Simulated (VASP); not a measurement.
These are PBE GGA with D4 dispersion, VASP's PBE PAW potentials (set 64) (plane waves; VASP) values and carry that method's errors.

A VASP calculation is set up with these files.

### KPOINTS
```
Automatic mesh
0
Gamma
10 10 10
0 0 0
```

### INCAR
```
ALGO = Normal
EDIFF = 1E-6
EDIFFG = -0.01
ENCUT = 520
GGA = PE
IBRION = 2
ISIF = 3
ISMEAR = 1
IVDW = 13
LASPH = T
LCHARG = F
LMAXMIX = 6
LREAL = F
LWAVE = F
NELM = 100
NSW = 60
PREC = Accurate
SIGMA = 0.1
SYSTEM = HgS
```

### POSCAR
```
HgS
1.0
  0.0000000000   2.9629795121   2.9629795121
  2.9629795121   0.0000000000   2.9629795121
  2.9629795121   2.9629795121   0.0000000000
Hg S
1 1
Direct
  0.0000000000   0.0000000000   0.0000000000
  0.2500000000   0.2500000000   0.2500000000
```

POTCAR, in this order: Hg S (PBE.64 set). Program: vasp_std.

The run wrote:

File OSZICAR:
```
       N       E                     dE             d eps       ncg     rms          rms(c)
DAV:   1     0.115828699155E+03    0.11583E+03   -0.89180E+03  1222   0.126E+03
DAV:   2     0.121524663590E+00   -0.11571E+03   -0.10950E+03  1342   0.285E+02
DAV:   3    -0.494920478722E+01   -0.50707E+01   -0.50429E+01  1502   0.619E+01
DAV:   4    -0.499113778913E+01   -0.41933E-01   -0.41924E-01  1312   0.580E+00
DAV:   5    -0.499179116623E+01   -0.65338E-03   -0.65336E-03  1512   0.725E-01    0.101E+01
DAV:   6    -0.455083386987E+01    0.44096E+00   -0.93430E-01  1823   0.150E+01    0.771E+00
DAV:   7    -0.454458707198E+01    0.62468E-02   -0.18502E-01  1257   0.356E+00    0.357E+00
DAV:   8    -0.454272957683E+01    0.18575E-02   -0.21180E-02  1357   0.216E+00    0.295E-01
DAV:   9    -0.454233966641E+01    0.38991E-03   -0.34147E-03  1407   0.100E+00    0.104E-01
DAV:  10    -0.454235292761E+01   -0.13261E-04   -0.29888E-04  1327   0.235E-01    0.710E-02
DAV:  11    -0.454235677618E+01   -0.38486E-05   -0.25415E-05  1377   0.419E-02    0.778E-02
DAV:  12    -0.454236137659E+01   -0.46004E-05   -0.33576E-06  1382   0.137E-02    0.905E-02
DAV:  13    -0.454255543306E+01   -0.19406E-03   -0.55373E-04  1222   0.144E-01    0.491E-01
DAV:  14    -0.454241743388E+01    0.13800E-03   -0.12713E-04  1242   0.100E-01    0.243E-01
DAV:  15    -0.454237988795E+01    0.37546E-04   -0.94957E-05  1247   0.606E-02    0.418E-02
DAV:  16    -0.454237841276E+01    0.14752E-05   -0.39478E-06  1372   0.141E-02    0.110E-02
DAV:  17    -0.454237815845E+01    0.25431E-06   -0.57744E-07   651   0.536E-03
   1 F= -.51807450E+01 E0= -.51808100E+01  d E =-.518075E+01
```

### OUTCAR
```
------------------------ aborting loop because EDIFF is reached ----------------------------------------
  Edisp (eV):   -0.63837
  FORCE on cell =-STRESS in cart. coord.  units (eV):
  Direction    XX          YY          ZZ          XY          YZ          ZX
  --------------------------------------------------------------------------------------
  Total      -0.01672    -0.01672    -0.01672     0.00000    -0.00000    -0.00000
  in kB      -0.51498    -0.51498    -0.51498     0.00000    -0.00000    -0.00000
  external pressure =       -0.51 kB  Pullay stress =        0.00 kB
  volume of cell :       52.03
      direct lattice vectors                 reciprocal lattice vectors
     0.000000000  2.962979512  2.962979512    -0.168749057  0.168749057  0.168749057
     2.962979512  0.000000000  2.962979512     0.168749057 -0.168749057  0.168749057
     2.962979512  2.962979512  0.000000000     0.168749057  0.168749057 -0.168749057
  FREE ENERGIE OF THE ION-ELECTRON SYSTEM (eV)
  ---------------------------------------------------
  free  energy   TOTEN  =        -5.1807450233 eV

  energy  without entropy=       -5.1809400837  energy(sigma->0) =       -5.18081004

 reached required accuracy - stopping structural energy minimisation
```
(Selected blocks of OUTCAR.)

### OUTCAR
```
 val. band max:        1.6607885957   @ k =   0.1000   0.0000   0.0000

 cond. band min:       1.7534654735   @ k =   0.0000   0.0000   0.0000


 Fermi energy:         1.7499230302

 k-point     1 :       0.0000    0.0000    0.0000
  band No.  band energies     occupation
      1     -11.2488      2.00000
      2      -5.1157      2.00000
      3      -5.1157      2.00000
      4      -5.1157      2.00000
      5      -4.2791      2.00000
      6      -4.2791      2.00000
      7       1.2599      2.00000
      8       1.7535      0.94008
      9       1.7535      0.94008
     10       1.7535      0.94008
     11       7.8356      0.00000
     12       7.8356      0.00000
     13       7.8356      0.00000

 k-point     2 :       0.1000    0.0000    0.0000
  band No.  band energies     occupation
      1     -11.2033      2.00000
      2      -5.0987      2.00000
      3      -5.0931      2.00000
      4      -5.0931      2.00000
      5      -4.2809      2.00000
      6      -4.2809      2.00000
      7       0.5134      2.00000
      8       1.6608      2.01974
      9       1.6608      2.01974
     10       2.3549     -0.00000
     11       7.5414      0.00000
     12       7.9671      0.00000
     13       7.9671      0.00000

 k-point     3 :       0.2000    0.0000    0.0000
  band No.  band energies     occupation
      1     -11.0819      2.00000
      2      -5.0370      2.00000
      3      -5.0370      2.00000
      4      -5.0197      2.00000
      5      -4.2794      2.00000
      6      -4.2794      2.00000
      7      -0.5562      2.00000
      8       1.4266      2.00005
      9       1.4266      2.00005
     10       2.9459     -0.00000
     11       7.2994      0.00000
     12       8.2582      0.00000
     13       8.2582      0.00000

 k-point     4 :       0.3000    0.0000    0.0000
  band No.  band energies     occupation
      1     -10.9276      2.00000
      2      -4.9763      2.00000
      3      -4.9763      2.00000
...
```

Unless said otherwise, spin-orbit coupling is left out, though it shifts the bands of the heavy elements here.

The compound is HgS in the zinc blende structure, metacinnabar; cinnabar is the stable form. It was relaxed first. The start is the result of an earlier pass.
